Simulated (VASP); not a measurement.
Given:

```
SnS2
1.0
    1.84990    -3.20411     0.00000
    1.84990     3.20411     0.00000
    0.00000     0.00000     6.80414
Sn S
1 2
Direct
  0.00000   0.00000   0.00000
  0.33333   0.66667   0.21737
  0.63546   0.36454   0.78263
```

All values below come from PBE GGA, VASP's PBE PAW potentials (set 64) (plane waves; VASP). Settings: 480 eV cut-off, 8×8×4 Γ-centred mesh, Gaussian smearing of 0.050 eV, potentials Sn_d S.

Without a dispersion term in the relaxation, distances and binding between the weakly bound layers, chains or molecules are unreliable, and so is what depends on them.

### Question
Which forces act on the atoms, in eV/Å?

### Answer

| atom | Fx | Fy | Fz |
|---|---|---|---|
| Sn1 | 0.000 | 0.392 | 0.193 |
| S2 | 0.000 | 0.165 | 0.009 |
| S3 | 0.000 | -0.557 | -0.202 |

### Question
Give the stress tensor in GPa (positive for a compressed cell).

### Answer

```
0.27  0.00  0.00
0.00  0.33  2.08
0.00  2.08  0.65
```
The pressure is its mean diagonal, 0.42 GPa.

The compound is SnS2 in the 1T layered structure. This cell was strained or had an atom moved on purpose.
